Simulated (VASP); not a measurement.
VASP runs on Cs₂CaBr₄ (space group I4/mmm) share one base input (LDA (Ceperley-Alder, Perdew-Zunger), plane waves, VASP's LDA PAW potentials (set 64)) and change the settings named in each case.

### POSCAR
```
Cs2CaBr4
1.0
 -2.8394600000   2.8394600000   9.0607500000
  2.8394600000  -2.8394600000   9.0607500000
  2.8394600000   2.8394600000  -9.0607500000
Cs Ca Br
2 1 4
Cart
 -0.0000000000   0.0000000000   6.4845975600
 -0.0000000000   0.0000000000  11.6369024400
  0.0000000000   0.0000000000   0.0000000000
 -0.0000000000   0.0000000000   2.8936411200
 -0.0000000000   0.0000000000  15.2278588800
  0.0000000000   2.8394600000   0.0000000000
  2.8394600000   0.0000000000   0.0000000000
```

**INCAR**
```
ALGO = Normal
EDIFF = 1E-6
ENCUT = 300
ISIF = 2
ISMEAR = 0
LASPH = .TRUE.
LCHARG = .FALSE.
LMAXMIX = 4
LREAL = .FALSE.
LWAVE = .FALSE.
NELM = 100
PREC = Accurate
SIGMA = 0.01
SYSTEM = Cs2CaBr4
```

**KPOINTS**
```
Automatic mesh
0
Gamma
3 3 3
0 0 0
```

POTCAR, in this order: Cs_sv Ca_sv Br (LDA.64 set). Program: vasp_std.

| change | E (eV/atom) | P (GPa) | largest force (eV/Å) | gap on the mesh (eV) |
|---|---|---|---|---|
| base run | -3.7494 | -1.84 | 0.170 | 4.07 |
| GGA = PS, POTCAR Cs_sv Ca_sv Br (PBE.64 set) | -3.5609 | -0.70 | 0.091 | 4.31 |
| GGA_COMPAT = .FALSE., LNONCOLLINEAR = .TRUE., LSORBIT = .TRUE., MAGMOM = 0.0 0.0 0.0 0.0 0.0 0.0 0.0 0.0 0.0 0.0 0.0 0.0 0.0 0.0 0.0 0.0 0.0 0.0 0.0 0.0 0.0, program vasp_ncl | -3.8076 | -1.84 | 0.168 | 3.97 |
| KPOINTS 7×7×7 Γ-centred mesh | -3.7499 | -1.85 | 0.170 | 4.02 |
 Energies of different potentials or functionals have different zeros.

The structure comes from a computed database's Cs2CaBr4 entry (I4/mmm); how it stands against other phases isn't given here. The cell was not relaxed at this level.
